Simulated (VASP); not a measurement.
Level of theory: vdW-DF-cx, VASP's PBE PAW potentials (set 64) (plane waves; VASP).

VASP ran on this input.

### INCAR
```
SYSTEM=Be2C
PREC=Accurate; ENCUT=520; LREAL=.FALSE.
LASPH=.TRUE.
EDIFF=1E-6; NELM=100; ALGO=Normal
ISMEAR=0; SIGMA=0.05
GGA=CX; LUSE_VDW=.TRUE.; AGGAC=0.0
IBRION=2; NSW=60; ISIF=3
EDIFFG=-0.02
LWAVE=.FALSE.; LCHARG=.FALSE.
```

**KPOINTS**
```
Regular mesh
0
gamma
8 8 8
```

POSCAR:
```
Be2C
1
    0.0000000000     2.1548231991     2.1548231991
    2.1548231991     0.0000000000     2.1548231991
    2.1548231991     2.1548231991    -0.0000000000
Be C
2 1
Direct
  0.2500000000   0.2500000000   0.2500000000
  0.7500000000   0.7500000000   0.7500000000
  1.0000000000   1.0000000000   1.0000000000
```

POTCAR, in this order: Be C (PBE.64 set). Program: vasp_std.

The run wrote:

### OUTCAR
```
 ion  position               nearest neighbor table
   1  0.250  0.250  0.250-   3 1.87   3 1.87   3 1.87   3 1.87   2 2.15   2 2.15   2 2.15   2 2.15
                             2 2.15   2 2.15
   2  0.750  0.750  0.750-   3 1.87   3 1.87   3 1.87   3 1.87   1 2.15   1 2.15   1 2.15   1 2.15
                             1 2.15   1 2.15
   3  0.000  0.000  0.000-   2 1.87   2 1.87   2 1.87   1 1.87   2 1.87   1 1.87   1 1.87   1 1.87
  LATTYP: Found a face centered cubic cell.
 ALAT       =     4.3096463982
 Subroutine PRICEL returns:
 Original cell was already a primitive cell.
 Subroutine GETGRP returns: Found 48 space group operations
The static configuration has the point symmetry O_h .
The dynamic configuration has the point symmetry O_h .
 Subroutine INISYM returns: Found 48 space group operations
 Subroutine IBZKPT returns following result:
 Found     29 irreducible k-points:

 Following reciprocal coordinates:
            Coordinates               Weight
  0.000000  0.000000  0.000000      1.000000
  0.125000  0.000000  0.000000      8.000000
  0.250000  0.000000  0.000000      8.000000
  0.375000  0.000000  0.000000      8.000000
  0.500000  0.000000  0.000000      4.000000
  0.125000  0.125000  0.000000      6.000000
...
```

**OSZICAR**
```
       N       E                     dE             d eps       ncg     rms          rms(c)
DAV:   1     0.822991244791E+01    0.82299E+01   -0.42226E+03   464   0.938E+02
DAV:   2    -0.162413915310E+02   -0.24471E+02   -0.22634E+02   768   0.127E+02
DAV:   3    -0.166302297825E+02   -0.38884E+00   -0.37848E+00   568   0.173E+01
DAV:   4    -0.166314484928E+02   -0.12187E-02   -0.12187E-02   736   0.104E+00
DAV:   5    -0.166314489871E+02   -0.49436E-06   -0.49431E-06   544   0.146E-02    0.556E+00
DAV:   6    -0.155934327647E+02    0.10380E+01   -0.43046E+00   512   0.117E+01    0.225E+00
DAV:   7    -0.155649535541E+02    0.28479E-01   -0.18917E-01   688   0.308E+00    0.129E+00
DAV:   8    -0.155643203696E+02    0.63318E-03   -0.75470E-03   464   0.112E+00    0.197E-01
DAV:   9    -0.155643277779E+02   -0.74083E-05   -0.45637E-05   784   0.810E-02    0.169E-01
DAV:  10    -0.155643901508E+02   -0.62373E-04   -0.38062E-04   544   0.131E-01    0.239E-02
DAV:  11    -0.155643769972E+02    0.13154E-04   -0.46889E-05   552   0.420E-02    0.107E-02
DAV:  12    -0.155643760006E+02    0.99664E-06   -0.87706E-06   592   0.200E-02
   1 F= -.15564376E+02 E0= -.15564376E+02  d E =-.155644E+02
       N       E                     dE             d eps       ncg     rms          rms(c)
DAV:   1    -0.155792904528E+02   -0.14913E-01   -0.23117E-01   560   0.446E+00    0.523E-01
DAV:   2    -0.155717619147E+02    0.75285E-02   -0.31050E-02   472   0.110E+00    0.138E-01
DAV:   3    -0.155715304976E+02    0.23142E-03   -0.19709E-03   616   0.335E-01    0.403E-02
DAV:   4    -0.155714990642E+02    0.31433E-04   -0.51139E-05   504   0.569E-02    0.109E-02
DAV:   5    -0.155714942941E+02    0.47702E-05   -0.95344E-06   552   0.188E-02    0.431E-03
DAV:   6    -0.155714943204E+02   -0.26300E-07   -0.15188E-07   240   0.458E-03
   2 F= -.15571494E+02 E0= -.15571494E+02  d E =-.711832E-02
       N       E                     dE             d eps       ncg     rms          rms(c)
DAV:   1    -0.155721522200E+02   -0.65793E-03   -0.82224E-03   560   0.850E-01    0.984E-02
DAV:   2    -0.155718877259E+02    0.26449E-03   -0.10883E-03   472   0.205E-01    0.263E-02
DAV:   3    -0.155718829723E+02    0.47536E-05   -0.71334E-05   616   0.635E-02    0.766E-03
DAV:   4    -0.155718848462E+02   -0.18738E-05   -0.18336E-06   328   0.109E-02    0.203E-03
DAV:   5    -0.155718853322E+02   -0.48600E-06   -0.29450E-07   232   0.387E-03
   3 F= -.15571885E+02 E0= -.15571885E+02  d E =-.750933E-02
```

### OUTCAR
```
------------------------ aborting loop because EDIFF is reached ----------------------------------------
  FORCE on cell =-STRESS in cart. coord.  units (eV):
  Direction    XX          YY          ZZ          XY          YZ          ZX
  --------------------------------------------------------------------------------------
  Total        0.0020370      0.0020370      0.0020370      0.0000000     -0.0000000     -0.0000000
  in kB        0.1591796      0.1591796      0.1591796      0.0000000     -0.0000000     -0.0000000
  external PRESSURE =       0.1591796 kB  Pullay stress =       0.0000000 kB
  volume of cell :       20.50
      direct lattice vectors                 reciprocal lattice vectors
    -0.000000000  2.172335801  2.172335801    -0.230166993  0.230166993  0.230166993
     2.172335801  0.000000000  2.172335801     0.230166993 -0.230166993  0.230166993
     2.172335801  2.172335801  0.000000000     0.230166993  0.230166993 -0.230166993
  FREE ENERGIE OF THE ION-ELECTRON SYSTEM (eV)
  ---------------------------------------------------
  free  energy   TOTEN  =       -15.5718853322 eV

  energy  without entropy=      -15.5718853322  energy(sigma->0) =      -15.57188533

 reached required accuracy - stopping structural energy minimisation
```
(Selected blocks of OUTCAR.)

**CONTCAR**
```
Be2C
   1.00000000000000
    -0.0000000000000000    2.1723358012578902    2.1723358012578902
     2.1723358012578902    0.0000000000000000    2.1723358012578902
     2.1723358012578902    2.1723358012578902    0.0000000000000000
  Be              C
     2     1
Direct
     0.2500000000000000    0.2500000000000000    0.2500000000000000
     0.7500000000000000    0.7500000000000000    0.7500000000000000
     0.0000000000000000    0.0000000000000000    0.0000000000000000
```

Energy and stress use the plane-wave basis of the starting cell.

The compound is Be2C in the antifluorite structure. This run relaxes it. Symmetry was kept, so distortions that lower it aren't found.
